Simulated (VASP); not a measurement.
Computed with PBE GGA, VASP's PBE PAW potentials (set 64) (plane waves; VASP 6.6.1).

The input files of a VASP run:

### POSCAR
```
CuGa31As32
1
   11.5222104216     0.0000000000     0.0000000000
    0.0000000000    11.5222104216    -0.0000000000
   -0.0000000000    -0.0000000000    11.5222104216
Ga As Cu
31 32 1
Direct
  0.5000000000   0.0000000000   0.0000000000
  0.7500000000   0.2500000000   0.0000000000
  0.7500000000   0.0000000000   0.2500000000
  0.0000000000   0.0000000000   0.0000000000
  0.2500000000   0.2500000000   0.0000000000
  0.5000000000   0.5000000000   0.0000000000
  0.7500000000   0.7500000000   0.0000000000
  0.2500000000   0.0000000000   0.2500000000
  0.5000000000   0.2500000000   0.2500000000
  0.7500000000   0.5000000000   0.2500000000
  0.5000000000   0.0000000000   0.5000000000
  0.7500000000   0.2500000000   0.5000000000
  0.7500000000   0.0000000000   0.7500000000
  0.0000000000   0.5000000000   0.0000000000
  0.2500000000   0.7500000000   0.0000000000
  0.0000000000   0.2500000000   0.2500000000
  0.2500000000   0.5000000000   0.2500000000
  0.5000000000   0.7500000000   0.2500000000
  0.0000000000   0.0000000000   0.5000000000
  0.2500000000   0.2500000000   0.5000000000
  0.7500000000   0.7500000000   0.5000000000
  0.2500000000   0.0000000000   0.7500000000
  0.5000000000   0.2500000000   0.7500000000
  0.7500000000   0.5000000000   0.7500000000
  0.0000000000   0.7500000000   0.2500000000
  0.0000000000   0.5000000000   0.5000000000
  0.2500000000   0.7500000000   0.5000000000
  0.0000000000   0.2500000000   0.7500000000
  0.2500000000   0.5000000000   0.7500000000
  0.5000000000   0.7500000000   0.7500000000
  0.0000000000   0.7500000000   0.7500000000
  0.6250000000   0.1250000000   0.1250000000
  0.8750000000   0.3750000000   0.1250000000
  0.8750000000   0.1250000000   0.3750000000
  0.1250000000   0.1250000000   0.1250000000
  0.3750000000   0.3750000000   0.1250000000
  0.6250000000   0.6250000000   0.1250000000
  0.8750000000   0.8750000000   0.1250000000
  0.3750000000   0.1250000000   0.3750000000
  0.6254130000   0.3791350000   0.3785160000
  0.8750000000   0.6250000000   0.3750000000
  0.6250000000   0.1250000000   0.6250000000
  0.8750000000   0.3750000000   0.6250000000
  0.8750000000   0.1250000000   0.8750000000
  0.1250000000   0.6250000000   0.1250000000
  0.3750000000   0.8750000000   0.1250000000
  0.1250000000   0.3750000000   0.3750000000
  0.3759360000   0.6266890000   0.3753570000
  0.6250000000   0.8750000000   0.3750000000
  0.1250000000   0.1250000000   0.6250000000
  0.3760740000   0.3791450000   0.6264650000
  0.6228940000   0.6213760000   0.6265390000
  0.8750000000   0.8750000000   0.6250000000
  0.3750000000   0.1250000000   0.8750000000
  0.6250000000   0.3750000000   0.8750000000
  0.8750000000   0.6250000000   0.8750000000
  0.1250000000   0.8750000000   0.3750000000
  0.1250000000   0.6250000000   0.6250000000
  0.3750000000   0.8750000000   0.6250000000
  0.1250000000   0.3750000000   0.8750000000
  0.3750000000   0.6250000000   0.8750000000
  0.6250000000   0.8750000000   0.8750000000
  0.1250000000   0.8750000000   0.8750000000
  0.4995300000   0.4975620000   0.5034130000
```

**INCAR**
```
! general
SYSTEM   =  CuGa31As32
PREC     =  Normal
ENCUT    =  400   ! plane-wave cut-off (eV)
LREAL    =  Auto
LASPH    =  .TRUE.   ! aspherical one-centre terms
ISYM     =  0

! electronic loop
EDIFF    =  1E-5
NELM     =  100
NELMIN   =  4
ALGO     =  Fast
LMAXMIX  =  4

! smearing
ISMEAR   =  0
SIGMA    =  0.05

! functional
GGA      =  PE

! ions
IBRION   =  2   ! conjugate gradients
NSW      =  60
ISIF     =  2   ! forces and stress, cell fixed
EDIFFG   =  -0.03   ! ionic stop

! output
LWAVE    =  .TRUE.
LCHARG   =  .FALSE.
```

KPOINTS:
```
kpoints
0
gamma
1 1 1
```

POTCAR, in this order: Ga As Cu (PBE.64 set). Program: vasp_gam.

The run wrote:

OSZICAR:
```
...
   1 F= -.25844522E+03 E0= -.25839069E+03  d E =-.258445E+03
       N       E                     dE             d eps       ncg     rms          rms(c)
DAV:   1    -0.258503045753E+03   -0.57819E-01   -0.18881E+00   372   0.244E+00    0.428E-01
RMM:   2    -0.258511037591E+03   -0.79918E-02   -0.96889E-02   394   0.683E-01    0.141E-01
RMM:   3    -0.258512477671E+03   -0.14401E-02   -0.16518E-02   431   0.266E-01    0.116E-01
RMM:   4    -0.258512588200E+03   -0.11053E-03   -0.20492E-03   404   0.121E-01    0.132E-01
RMM:   5    -0.258512405052E+03    0.18315E-03   -0.87207E-04   360   0.836E-02    0.489E-02
RMM:   6    -0.258512422540E+03   -0.17488E-04   -0.57596E-04   341   0.368E-02    0.145E-02
RMM:   7    -0.258512426874E+03   -0.43341E-05   -0.92417E-05   265   0.212E-02
   2 F= -.25851243E+03 E0= -.25845799E+03  d E =-.672020E-01
       N       E                     dE             d eps       ncg     rms          rms(c)
DAV:   1    -0.258532297500E+03   -0.19875E-01   -0.25087E+00   340   0.282E+00    0.498E-01
RMM:   2    -0.258543006416E+03   -0.10709E-01   -0.12981E-01   392   0.799E-01    0.159E-01
RMM:   3    -0.258544883408E+03   -0.18770E-02   -0.21916E-02   426   0.298E-01    0.105E-01
RMM:   4    -0.258544869277E+03    0.14131E-04   -0.19118E-03   424   0.987E-02    0.672E-02
RMM:   5    -0.258544944177E+03   -0.74900E-04   -0.66617E-04   363   0.694E-02    0.941E-02
RMM:   6    -0.258544852232E+03    0.91946E-04   -0.31986E-04   317   0.584E-02    0.162E-02
RMM:   7    -0.258544862864E+03   -0.10633E-04   -0.11124E-04   255   0.210E-02    0.845E-03
RMM:   8    -0.258544863472E+03   -0.60771E-06   -0.34728E-05   228   0.123E-02
   3 F= -.25854486E+03 E0= -.25849092E+03  d E =-.996386E-01
       N       E                     dE             d eps       ncg     rms          rms(c)
DAV:   1    -0.258545128926E+03   -0.26606E-03   -0.41800E-02   388   0.366E-01    0.626E-02
RMM:   2    -0.258545314977E+03   -0.18605E-03   -0.21957E-03   395   0.106E-01    0.267E-02
RMM:   3    -0.258545352164E+03   -0.37187E-04   -0.38339E-04   355   0.494E-02    0.328E-02
RMM:   4    -0.258545343699E+03    0.84646E-05   -0.69019E-05   244   0.312E-02
   4 F= -.25854534E+03 E0= -.25849145E+03  d E =-.100119E+00
       N       E                     dE             d eps       ncg     rms          rms(c)
DAV:   1    -0.258567100710E+03   -0.21749E-01   -0.14412E+00   340   0.220E+00    0.331E-01
RMM:   2    -0.258572768545E+03   -0.56678E-02   -0.68501E-02   387   0.602E-01    0.131E-01
RMM:   3    -0.258574284482E+03   -0.15159E-02   -0.13743E-02   419   0.283E-01    0.219E-01
RMM:   4    -0.258573976177E+03    0.30830E-03   -0.30335E-03   396   0.157E-01    0.821E-02
RMM:   5    -0.258573927481E+03    0.48696E-04   -0.70914E-04   353   0.437E-02    0.387E-02
RMM:   6    -0.258573937057E+03   -0.95763E-05   -0.27918E-04   350   0.276E-02    0.135E-02
RMM:   7    -0.258573934749E+03    0.23086E-05   -0.41142E-05   230   0.188E-02
   5 F= -.25857393E+03 E0= -.25852070E+03  d E =-.285910E-01
       N       E                     dE             d eps       ncg     rms          rms(c)
DAV:   1    -0.258577556837E+03   -0.36198E-02   -0.77451E-01   364   0.162E+00    0.242E-01
RMM:   2    -0.258580729480E+03   -0.31726E-02   -0.37973E-02   386   0.449E-01    0.950E-02
RMM:   3    -0.258581451797E+03   -0.72232E-03   -0.72012E-03   420   0.189E-01    0.129E-01
RMM:   4    -0.258581376071E+03    0.75726E-04   -0.12907E-03   384   0.109E-01    0.637E-02
RMM:   5    -0.258581334394E+03    0.41677E-04   -0.36189E-04   360   0.404E-02    0.286E-02
RMM:   6    -0.258581339597E+03   -0.52029E-05   -0.15593E-04   333   0.221E-02    0.106E-02
RMM:   7    -0.258581338336E+03    0.12613E-05   -0.24814E-05   218   0.164E-02
   6 F= -.25858134E+03 E0= -.25852865E+03  d E =-.359946E-01
       N       E                     dE             d eps       ncg     rms          rms(c)
DAV:   1    -0.258584907798E+03   -0.35682E-02   -0.22489E-01   356   0.888E-01    0.169E-01
RMM:   2    -0.258586031121E+03   -0.11233E-02   -0.13881E-02   395   0.279E-01    0.540E-02
RMM:   3    -0.258586268988E+03   -0.23787E-03   -0.25090E-03   429   0.115E-01    0.635E-02
RMM:   4    -0.258586253317E+03    0.15672E-04   -0.38181E-04   346   0.576E-02    0.356E-02
RMM:   5    -0.258586233414E+03    0.19903E-04   -0.10572E-04   307   0.277E-02    0.151E-02
RMM:   6    -0.258586235056E+03   -0.16417E-05   -0.52205E-05   262   0.164E-02
   7 F= -.25858624E+03 E0= -.25853351E+03  d E =-.489672E-02
       N       E                     dE             d eps       ncg     rms          rms(c)
DAV:   1    -0.258586333835E+03   -0.10042E-03   -0.15190E-02   388   0.233E-01    0.450E-02
RMM:   2    -0.258586416642E+03   -0.82806E-04   -0.10209E-03   395   0.759E-02    0.166E-02
RMM:   3    -0.258586435352E+03   -0.18711E-04   -0.17087E-04   321   0.358E-02    0.248E-02
RMM:   4    -0.258586430588E+03    0.47647E-05   -0.39111E-05   229   0.273E-02
   8 F= -.25858643E+03 E0= -.25853373E+03  d E =-.509225E-02
       N       E                     dE             d eps       ncg     rms          rms(c)
DAV:   1    -0.258587276526E+03   -0.84117E-03   -0.41133E-02   340   0.387E-01    0.640E-02
RMM:   2    -0.258587440277E+03   -0.16375E-03   -0.20493E-03   383   0.112E-01    0.359E-02
RMM:   3    -0.258587492871E+03   -0.52594E-04   -0.52405E-04   382   0.689E-02    0.489E-02
RMM:   4    -0.258587471464E+03    0.21407E-04   -0.13998E-04   275   0.415E-02    0.134E-02
RMM:   5    -0.258587470740E+03    0.72387E-06   -0.37530E-05   224   0.159E-02
   9 F= -.25858747E+03 E0= -.25853475E+03  d E =-.104015E-02
       N       E                     dE             d eps       ncg     rms          rms(c)
DAV:   1    -0.258587463431E+03    0.80327E-05   -0.44150E-02   364   0.401E-01    0.662E-02
RMM:   2    -0.258587642793E+03   -0.17936E-03   -0.22847E-03   390   0.112E-01    0.292E-02
RMM:   3    -0.258587693404E+03   -0.50611E-04   -0.47295E-04   398   0.599E-02    0.417E-02
RMM:   4    -0.258587677455E+03    0.15949E-04   -0.89188E-05   253   0.357E-02    0.141E-02
RMM:   5    -0.258587676562E+03    0.89362E-06   -0.36899E-05   225   0.161E-02
  10 F= -.25858768E+03 E0= -.25853498E+03  d E =-.124597E-02
       N       E                     dE             d eps       ncg     rms          rms(c)
DAV:   1    -0.258587965096E+03   -0.28764E-03   -0.61986E-02   348   0.462E-01    0.685E-02
RMM:   2    -0.258588166013E+03   -0.20092E-03   -0.25844E-03   403   0.124E-01    0.242E-02
RMM:   3    -0.258588211472E+03   -0.45459E-04   -0.48278E-04   385   0.457E-02    0.225E-02
RMM:   4    -0.258588213147E+03   -0.16742E-05   -0.68404E-05   250   0.295E-02
  11 F= -.25858821E+03 E0= -.25853556E+03  d E =-.536585E-03
       N       E                     dE             d eps       ncg     rms          rms(c)
DAV:   1    -0.258588221939E+03   -0.10467E-04   -0.17946E-03   412   0.877E-02    0.127E-02
RMM:   2    -0.258588226785E+03   -0.48460E-05   -0.63201E-05   271   0.198E-02    0.783E-03
RMM:   3    -0.258588228576E+03   -0.17910E-05   -0.17252E-05   198   0.177E-02    0.984E-03
RMM:   4    -0.258588228119E+03    0.45666E-06   -0.69305E-06   180   0.117E-02
  12 F= -.25858823E+03 E0= -.25853550E+03  d E =-.551558E-03
       N       E                     dE             d eps       ncg     rms          rms(c)
DAV:   1    -0.258588441440E+03   -0.21286E-03   -0.17215E-02   340   0.247E-01    0.428E-02
RMM:   2    -0.258588502276E+03   -0.60836E-04   -0.79388E-04   392   0.695E-02    0.153E-02
RMM:   3    -0.258588518860E+03   -0.16584E-04   -0.15231E-04   306   0.343E-02    0.240E-02
RMM:   4    -0.258588514462E+03    0.43981E-05   -0.39058E-05   227   0.275E-02
  13 F= -.25858851E+03 E0= -.25853582E+03  d E =-.286343E-03
```

### OUTCAR
```
------------------------ aborting loop because EDIFF is reached ----------------------------------------
  FORCE on cell =-STRESS in cart. coord.  units (eV):
  Direction    XX          YY          ZZ          XY          YZ          ZX
  --------------------------------------------------------------------------------------
  Total        1.9027899      1.8562766      2.0057148     -0.0268634     -0.0358363     -0.0279361
  in kB        1.9929390      1.9442220      2.1007403     -0.0281362     -0.0375341     -0.0292596
  external PRESSURE =       2.0126338 kB  Pullay stress =       0.0000000 kB
  volume of cell :     1529.70
      direct lattice vectors                 reciprocal lattice vectors
    11.522210422  0.000000000  0.000000000     0.086788903  0.000000000  0.000000000
     0.000000000 11.522210422  0.000000000     0.000000000  0.086788903  0.000000000
     0.000000000  0.000000000 11.522210422     0.000000000  0.000000000  0.086788903
  FREE ENERGIE OF THE ION-ELECTRON SYSTEM (eV)
  ---------------------------------------------------
  free  energy   TOTEN  =      -258.5885144621 eV

  energy  without entropy=     -258.4831326134  energy(sigma->0) =     -258.53582354

 reached required accuracy - stopping structural energy minimisation
```
(Selected blocks of OUTCAR.)

File CONTCAR:
```
CuGa31As32
   1.00000000000000
    11.5222104216000005    0.0000000000000000    0.0000000000000000
     0.0000000000000000   11.5222104216000005    0.0000000000000000
     0.0000000000000000    0.0000000000000000   11.5222104216000005
  Ga              As              Cu
    31    32     1
Direct
     0.5000222192410826    0.0001151866838030    0.0002808706569427
     0.7496058786892621    0.2502709039085264    0.9997316050353087
     0.7495911160395232    0.9994637312551857    0.2507005799240314
     0.0000277331816631    0.9999914330421910    0.0000442377753990
     0.2505915417807980    0.2504773669385325    0.0007704570955256
     0.5000703902336764    0.5001103081852291    0.0001685070642890
     0.7495153654409208    0.7495887955430198    0.0005281523682478
     0.2506120684184646    0.0007635560967571    0.2507191589324128
     0.5022519070993291    0.2524955425058236    0.2524586622831494
     0.7476860299582423    0.4977169309072181    0.2524492479582766
     0.5000893234505543    0.0001103745793002    0.5001267260672297
     0.7475911703021678    0.2525374904821855    0.4977727218479896
     0.7493824416299997    0.0006562893052016    0.7494740534728894
     0.9999263387143186    0.5000246799054996    0.0003501843291936
     0.2503686075118835    0.7497583767942616    0.9998344758672154
     0.0006588954482056    0.2504574842085026    0.2506380393737950
     0.2523403214614880    0.5023150939092291    0.2524114254314661
     0.4977128745554730    0.7476926844421554    0.2523933594854724
     0.9998784680817376    0.0000116156605174    0.4999901984414619
     0.2522054502588129    0.2523452464534465    0.5022997568102319
     0.7476322307118984    0.7476719632224686    0.5022963885894074
     0.2505234575772432    0.9995374242533169    0.7495928480685125
     0.4976370253987288    0.2524134798151642    0.7479284413111086
     0.7478349597588133    0.5021633241474277    0.7480261306534709
     0.9995710670320602    0.7497170597350288    0.2506329629160640
     0.0000613826439468    0.5001036301889171    0.5001356614420699
     0.2522972671629500    0.7477247498815059    0.4977914455300326
     0.9995752381873956    0.2503928279860126    0.7496213102378334
     0.2520486871270615    0.4977475626109877    0.7480870693925522
     0.5021974790301610    0.7477690518392714    0.7480427433621206
     0.0004125250104718    0.7496370096517867    0.7495411823171739
     0.6251675348931499    0.1251464631339631    0.1253654160398557
     0.8748804790930197    0.3747869007971734    0.1253071869733274
     0.8748695815798015    0.1252293131011854    0.3749554479546353
     0.1251373902132807    0.1250932007586391    0.1251845930743804
     0.3753459254769659    0.3754273373290398    0.1258978113727302
     0.6247422831978450    0.6247501247043330    0.1259015764854579
     0.8749314130808241    0.8749489216287539    0.1251578701586178
     0.3754110332499392    0.1259765113280767    0.3755046572539540
     0.6203121498700049    0.3797170324788692    0.3796969568904021
     0.8742399783629626    0.6247342454244568    0.3753918675964809
     0.6246275147350678    0.1259933769670094    0.6247445080148712
     0.8742898062049203    0.3753372790517348    0.6247790155199905
     0.8749079373315656    0.1250595947502795    0.8749478040673707
     0.1251272522843389    0.6252008950214021    0.1253172332293988
     0.3748868546030931    0.8750118152595014    0.1253270623394226
     0.1258687137172026    0.3754034314542650    0.3754116582416250
     0.3794859073156335    0.6205999696691507    0.3796042154740872
     0.6246419394647822    0.8742222289204676    0.3754003105327783
     0.1251390334365908    0.1251083861759532    0.6251225073939192
     0.3792207290461170    0.3794490988552665    0.6209831148852248
     0.6206904058942878    0.6206545549181346    0.6209973558524671
     0.8747869771592852    0.8749455493097207    0.6251632653918060
     0.3748995284498042    0.1251359449417851    0.8750492957052821
     0.6247470654202326    0.3752780371552758    0.8744469534891610
     0.8749768197136869    0.6251865762398001    0.8750338274476643
     0.1251951801643904    0.8750198168922171    0.3749583409107106
     0.1258114724644345    0.6247740365232780    0.6247896592302628
     0.3753833427564892    0.8742571188361616    0.6247497264604643
     0.1250369215040063    0.3748246618208672    0.8751717269740142
     0.3752132522403959    0.6247549090847890    0.8744555436608921
     0.6251437941175202    0.8750528411910671    0.8750263650798151
     0.1250958302388420    0.8749408470506802    0.8749500001149504
     0.4997134915811953    0.5001048050882280    0.5006585221431098
```

### OUTCAR
```
 val. band max:        2.5214275502   @ k =   0.0000   0.0000   0.0000

 cond. band min:       2.5517779828   @ k =   0.0000   0.0000   0.0000


 Fermi energy:         2.5281918753

 k-point     1 :       0.0000    0.0000    0.0000
  band No.  band energies     occupation
      1      -9.9568      2.00000
      2      -9.1732      2.00000
      3      -9.1731      2.00000
      4      -9.1600      2.00000
      5      -9.1589      2.00000
      6      -9.1583      2.00000
      7      -9.0972      2.00000
      8      -8.5732      2.00000
      9      -8.5731      2.00000
     10      -8.5696      2.00000
     11      -8.5692      2.00000
     12      -8.5682      2.00000
     13      -8.5629      2.00000
     14      -8.5624      2.00000
     15      -8.5615      2.00000
     16      -8.5615      2.00000
     17      -8.5606      2.00000
     18      -8.5602      2.00000
     19      -8.5473      2.00000
     20      -8.4307      2.00000
     21      -8.4299      2.00000
     22      -8.4293      2.00000
     23      -8.2445      2.00000
     24      -7.8476      2.00000
     25      -7.8469      2.00000
     26      -7.8464      2.00000
     27      -7.7938      2.00000
     28      -7.7935      2.00000
     29      -7.7923      2.00000
     30      -7.7211      2.00000
     31      -7.7197      2.00000
     32      -7.7190      2.00000
     33      -4.2143      2.00000
     34      -4.2140      2.00000
     35      -4.2140      2.00000
     36      -4.0379      2.00000
     37      -4.0377      2.00000
     38      -4.0313      2.00000
     39      -4.0309      2.00000
     40      -4.0302      2.00000
     41      -3.9935      2.00000
     42      -3.9776      2.00000
     43      -3.9768      2.00000
     44      -3.9761      2.00000
     45      -3.7115      2.00000
     46      -3.1509      2.00000
     47      -3.1507      2.00000
     48      -3.1499      2.00000
     49      -3.1480      2.00000
     50      -3.1478      2.00000
     51      -3.1298      2.00000
...
```

The supercell is sampled at Γ alone, which is coarse: total energies, pressure and levels can be off, energies of defects by several tenths of an eV.

The cell is a supercell with a defect, built from GaAs (zinc blende): Cu_Ga. The run is not spin-polarised, so no state with unpaired spins was tried. With the smearing of 0.05 eV, bands 131 to 134 are all partly filled (1.18, 1.16, 1.15 and 0.50 electrons), so the printed "val. band max" and "cond. band min" don't bound a gap between filled and empty levels, and the energy and geometry belong to this smeared filling.
